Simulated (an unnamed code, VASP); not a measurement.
## Two plane-wave programs on BaZn2O3

```
CELL_PARAMETERS angstrom
5.78906 0.00000 0.00000
-2.89453 5.01347 0.00000
0.00000 0.00000 3.19466
ATOMIC_POSITIONS crystal
Ba 0.00000 0.00000 0.00000
Zn 0.33333 0.66667 0.00000
Zn 0.66667 0.33333 0.00000
O 0.50000 0.00000 0.50000
O 0.00000 0.50000 0.50000
O 0.50000 0.50000 0.50000
```

Change from the starting cell: species swapped into the YB2Ru3 type (P6/mmm, No. 191).

Alike in both runs: task single point; functional PBE; k mesh 3 × 3 × 6; occupations gaussian, width 0.1 eV; no spin polarisation.

|  | VASP | unnamed code |
| --- | --- | --- |
| version | VASP 6.6.1 | unnamed code |
| potentials or method | VASP PAW PBE potentials, release 64 (Ba_sv, Zn, O) | scalar-relativistic, plane waves, PAW |
| plane-wave cutoff (eV) | 520 | 420 |
| valence electrons in the cell | 52 | 52 |

```csv
,VASP,unnamed code,unnamed code less VASP
gap on the k mesh at the Fermi level (eV),none,none,-
pressure (GPa),-12.5,-13.3,-0.72
largest component of the traceless stress (GPa),7.95,8.20,+0.248
```

A gap of «none» marks a metal or a gap that the smearing closes.

Caveats: the k mesh is coarse (spacing up to 0.42 Å⁻¹), so the values aren't converged. The runs have no spin-orbit coupling, so splittings on Ba are missing.

Cost of the runs:

- unnamed code: 5.1 s of wall time on 1 thread of an Arm Neoverse N1, started by `dft run input.yaml --threads 1 --pin off --max-ram 2048MiB --backend cpu --events-out ev --progress --plain --runs-dir out`.

Each run was timed once on a host shared with other jobs, which can slow it. A run may also have computed things that aren't shown. The unnamed code was a development build.
